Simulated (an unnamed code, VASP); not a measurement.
# CSeO in two plane-wave programs, part 3 of 3

One calculation is typed for both programs; each brings its own data sets. How far apart do they land? The cell is generated by rule, not measured, and may not be a known phase. The cell is taken from a series of runs on this material, whose earlier steps may have relaxed, scaled, displaced or heated it; both programs get it as it stands.

VASP 6.6.1 and the unnamed code.

So far: The structure; the unnamed code: zone-centre phonons, PBEsol; VASP: zone-centre phonons, PBEsol.

### 3. VASP: zone-centre phonons, PBEsol (continued)

Level of this step: PBEsol; plane waves and PAW (C, Se, O); invented cell (VASP).

Numbers of over 12 decimals in the logs are rounded to 6 here.

From OUTCAR (step 3):

```text
ion  position               nearest neighbor table
   1  0.807  0.807  0.807-   3 1.16   2 1.71
   2  0.523  0.523  0.523-   1 1.71
   3  0.000  0.000  0.000-   1 1.16

  LATTYP: Found a trigonal (rhomboedric) cell.
 ALAT       =     4.3430645560
 COS(alpha) =    -0.1792362612

 Subroutine GETGRP returns: Found  6 space group operations
 (whereof  6 operations were pure point group operations)

The static configuration has the point symmetry C_3v.

 Found     32 irreducible k-points:

   k-points           NKPTS =     32   k-points in BZ     NKDIM =     32   number of bands    NBANDS=     14

   dimension x,y,z NGX =    36 NGY =   36 NGZ =   36
   dimension x,y,z NGXF=    72 NGYF=   72 NGZF=   72

   ENCUT  =  600.0 eV  44.10 Ry    6.64 a.u.   8.67  8.67  8.67*2*pi/ulx,y,z

   NELECT =      16.0000    total number of electrons

 k-points in reciprocal lattice and weights: Automatic mesh
   0.00000000  0.00000000  0.00000000       0.005
   0.16666667  0.00000000  0.00000000       0.028
   0.33333333  0.00000000  0.00000000       0.028
   0.50000000  0.00000000  0.00000000       0.014
   0.16666667  0.16666667  0.00000000       0.028
   0.33333333  0.16666667  0.00000000       0.056
   0.50000000  0.16666667  0.00000000       0.056
  -0.33333333  0.16666667  0.00000000       0.056
  -0.16666667  0.16666667  0.00000000       0.028
[...]
-0.33333333  0.50000000  0.33333333       0.028
   0.50000000  0.50000000  0.50000000       0.005

 average (electrostatic) potential at core
       1 -58.0531       2 -58.6494       3 -78.0253

  Total       -0.0598648     -0.0598648      0.9290441      0.0000000      0.0000000      0.0000000
  in kB       -1.2396085     -1.2396085     19.2375435      0.0000000      0.0000000      0.0000000
  external PRESSURE =       5.5861089 kB  Pullay stress =       0.0000000 kB

  energy-cutoff  :      600.00
  volume of cell :       77.37
      direct lattice vectors                 reciprocal lattice vectors
     3.334891429  1.925400464  2.008367980     0.149929918  0.086562079  0.165972240
    -3.334891429  1.925400464  2.008367980    -0.149929918  0.086562079  0.165972240
     0.000000000 -3.850800929  2.008367980     0.000000000 -0.173124158  0.165972240

 POSITION                                       TOTAL-FORCE (eV/Angst)
 -----------------------------------------------------------------------------------
      0.00000      0.00000      4.86161         0.000000      0.000000     -0.748694
      0.00000      0.00000      3.15212         0.000000      0.000000     -0.049387
      0.00000      0.00000      0.00087         0.000000      0.000000      0.798081
 -----------------------------------------------------------------------------------
    total drift:                               -0.000000     -0.000000      0.000590

 MACROSCOPIC STATIC DIELECTRIC TENSOR (including local field effects in DFT)
 ------------------------------------------------------
           2.157848     0.000000     0.000000
           0.000000     2.157848     0.000000
           0.000000     0.000000     3.289915
 ------------------------------------------------------

 PIEZOELECTRIC TENSOR (including local field effects)  for field in x, y, z        (C/m^2)
          XX          YY          ZZ          XY          YZ          ZX
  --------------------------------------------------------------------------------
  x     0.00000     0.00000     0.00000     0.00342     0.00000    -0.00933
  y     0.00342    -0.00342     0.00000     0.00000    -0.00933     0.00000
  z    -0.14854    -0.14854    -0.29454     0.00000     0.00000     0.00000

 BORN EFFECTIVE CHARGES (including local field effects) (in |e|, cummulative output)
 ---------------------------------------------------------------------------------
 ion    1
    1     0.02214     0.00000     0.00000
    2     0.00000     0.02214     0.00000
    3     0.00000     0.00000     3.38612
 ion    2
    1     0.11631     0.00000     0.00000
    2     0.00000     0.11631     0.00000
    3     0.00000     0.00000    -0.68655
 ion    3
    1    -0.13844     0.00000     0.00000
    2     0.00000    -0.13844     0.00000
    3     0.00000     0.00000    -2.69957

 Eigenvectors and eigenvalues of the dynamical matrix
 ----------------------------------------------------

   1 f  =   61.258311 THz   384.897318 2PiTHz 2043.357298 cm-1   253.343902 meV
             X         Y         Z           dx          dy          dz
      0.000000  0.000000  4.861607    -0.000000   -0.000000   -0.803225
      0.000000  0.000000  3.152120     0.000000    0.000000    0.045954
      0.000000  0.000000  0.000866     0.000000    0.000000    0.593901

   2 f  =   19.860334 THz   124.786156 2PiTHz  662.469419 cm-1    82.135703 meV
             X         Y         Z           dx          dy          dz
      0.000000  0.000000  4.861607     0.000000   -0.000000    0.492528
      0.000000  0.000000  3.152120    -0.000000    0.000000   -0.509528
      0.000000  0.000000  0.000866    -0.000000    0.000000    0.705548

   3 f  =   12.646291 THz    79.458990 2PiTHz  421.834862 cm-1    52.300834 meV
             X         Y         Z           dx          dy          dz
      0.000000  0.000000  4.861607     0.000001    0.897491   -0.000000
      0.000000  0.000000  3.152120    -0.000000   -0.166301    0.000000
      0.000000  0.000000  0.000866    -0.000000   -0.408479    0.000000

   4 f  =   12.646291 THz    79.458990 2PiTHz  421.834862 cm-1    52.300834 meV
             X         Y         Z           dx          dy          dz
      0.000000  0.000000  4.861607     0.897491   -0.000001   -0.000000
      0.000000  0.000000  3.152120    -0.166301    0.000000   -0.000000
      0.000000  0.000000  0.000866    -0.408479    0.000000   -0.000000

   5 f  =    1.077327 THz     6.769043 2PiTHz   35.935750 cm-1     4.455463 meV
             X         Y         Z           dx          dy          dz
      0.000000  0.000000  4.861607     0.000116   -0.297235    0.000000
      0.000000  0.000000  3.152120    -0.000178    0.456166    0.000000
      0.000000  0.000000  0.000866     0.000327   -0.838787    0.000000

   6 f  =    1.077327 THz     6.769043 2PiTHz   35.935750 cm-1     4.455463 meV
             X         Y         Z           dx          dy          dz
      0.000000  0.000000  4.861607     0.297235    0.000116    0.000000
      0.000000  0.000000  3.152120    -0.456166   -0.000178    0.000000
      0.000000  0.000000  0.000866     0.838787    0.000327    0.000000

   7 f/i=    0.003157 THz     0.019838 2PiTHz    0.105317 cm-1     0.013058 meV
             X         Y         Z           dx          dy          dz
      0.000000  0.000000  4.861607    -0.000000    0.000000   -0.335032
      0.000000  0.000000  3.152120    -0.000000    0.000000   -0.859226
      0.000000  0.000000  0.000866    -0.000000    0.000000   -0.386632

   8 f/i=    0.034613 THz     0.217482 2PiTHz    1.154574 cm-1     0.143149 meV
             X         Y         Z           dx          dy          dz
      0.000000  0.000000  4.861607    -0.325077    0.022057    0.000000
      0.000000  0.000000  3.152120    -0.872213    0.059180    0.000000
      0.000000  0.000000  0.000866    -0.359148    0.024368    0.000000

   9 f/i=    0.034613 THz     0.217482 2PiTHz    1.154574 cm-1     0.143149 meV
             X         Y         Z           dx          dy          dz
      0.000000  0.000000  4.861607    -0.022057   -0.325077   -0.000000
      0.000000  0.000000  3.152120    -0.059180   -0.872213   -0.000000
      0.000000  0.000000  0.000866    -0.024368   -0.359148   -0.000000

 MACROSCOPIC STATIC DIELECTRIC TENSOR IONIC CONTRIBUTION
 ------------------------------------------------------
           0.569969    -0.000000     0.000000
          -0.000000     0.569969    -0.000000
           0.000000    -0.000000     0.218241
 ------------------------------------------------------

 ELASTIC MODULI CONTR FROM IONIC RELAXATION (kBar)
 Direction    XX          YY          ZZ          XY          YZ          ZX
 --------------------------------------------------------------------------------
 XX          -1.8231      1.8154      1.2503     -0.0000     -7.6609      0.0000
 YY           1.8154     -1.8231      1.2503     -0.0000      7.6609     -0.0000
 ZZ           1.2503      1.2503  -5336.2848     -0.0000      0.0000     -0.0000
 XY          -0.0000     -0.0000     -0.0000     -1.8192      0.0000     -6.4867
 YZ          -7.6609      7.6609      0.0000      0.0000    -33.6018      0.0000
 ZX           0.0000     -0.0000     -0.0000     -6.4867      0.0000    -24.5493
 --------------------------------------------------------------------------------

 PIEZOELECTRIC TENSOR IONIC CONTR  for field in x, y, z        (C/m^2)
          XX          YY          ZZ          XY          YZ          ZX
  --------------------------------------------------------------------------------
  x     0.00000    -0.00000    -0.00000    -0.03028     0.00000    -0.10697
  y    -0.03028     0.03028     0.00000     0.00000    -0.12654     0.00000
  z    -0.00086    -0.00086     0.40890    -0.00000     0.00000    -0.00000
```

### 4. Differences

Known differences besides the potentials themselves: fixed occupations in the unnamed code, narrow Gaussian smearing in VASP; VASP's response is taken on the typed mesh, the unnamed code refines its own for the field response alone; the data sets hold 26 valence electrons in the unnamed code (on norm-conserving files, of PseudoDojo where its log says so) and 16 in VASP; the cutoff is 1170.09 eV in the unnamed code and 600 eV in VASP; VASP's log repeats an internal error in its field response. Total energies have different zeros and are not compared.

Compared:

```
                                     quantity  unnamed   VASP  difference
                                        ε∞ xx    2.16    2.16     -0.13 %
                                        ε∞ yy    2.16    2.16     -0.13 %
                                        ε∞ zz    3.29    3.29     +0.04 %
 Born charge of C1 (mean of the diagonal) (e)    1.14    1.14        0.00
Born charge of Se2 (mean of the diagonal) (e)   -0.15   -0.15        0.00
 Born charge of O3 (mean of the diagonal) (e)   -1.00   -0.99        0.00
                   optical mode 1 to 2 (cm⁻¹)    61.6    35.9       +25.7
                   optical mode 3 to 4 (cm⁻¹)   449.4   421.8     +6.53 %
                        optical mode 5 (cm⁻¹)   656.7   662.5     -0.87 %
                        optical mode 6 (cm⁻¹)  1986.7  2043.4     -2.77 %
```

Modes are paired by rising frequency, not by their patterns, so a pair may set unlike modes beside each other; they are those without the splitting of longitudinal modes.

### 5. Outcome

| Property | Result |
| --- | --- |
| r.m.s. difference of the optical zone-centre modes, each program's sorted by frequency (zone-centre phonons, PBEsol) | 32 cm⁻¹ |
| difference in optical mode 3 to 4 (zone-centre phonons, PBEsol) | +6.5 % |

The r.m.s. difference of the optical zone-centre modes, each program's sorted by frequency is 32 cm⁻¹ (zone-centre phonons, PBEsol). The data sets hold unlike numbers of valence electrons (26 in the unnamed code and 16 in VASP), so part of the differences may come from the potentials. Among the rows given in per cent, the largest difference of the zone-centre phonons, PBEsol pair is in optical mode 3 to 4, +6.5 %. What causes the difference of the zone-centre phonons, PBEsol pair stays open here. How closely two codes agree says nothing of how well the functional describes the real material.

Wall times of the underlying runs (PBEsol, CSeO, 3 atoms, k-mesh 6×6×6), on shared hosts:

| program | run | cutoff | hardware | wall time |
| --- | --- | --- | --- | --- |
| VASP | DFPT phonons and dielectric response | 600 eV | 1 × NVIDIA H100 80GB HBM3 (shared with other runs) with 1 MPI rank × 3 threads of AMD EPYC 7R13 (Zen 3) | not given |
| unnamed code | DFPT phonons and Raman tensors | 1170.1 eV | 4 threads of Arm Neoverse V2 | 4.5 min |

[Lines on the potential files, build, host, timing and source positions are cut from VASP's logs without a mark.]

[Logs are printed without paths, hosts, clocks, repeated set-up lines and the standing remarks that a program may print on its own settings, such as how far it seeks lower states.]

[Hosts, paths, dates, database ids (printed as entryN), source tags and the programs' standing remarks are cut or masked in the printed files.]

[VASP runs that did not converge can be left out without a line of their own.]
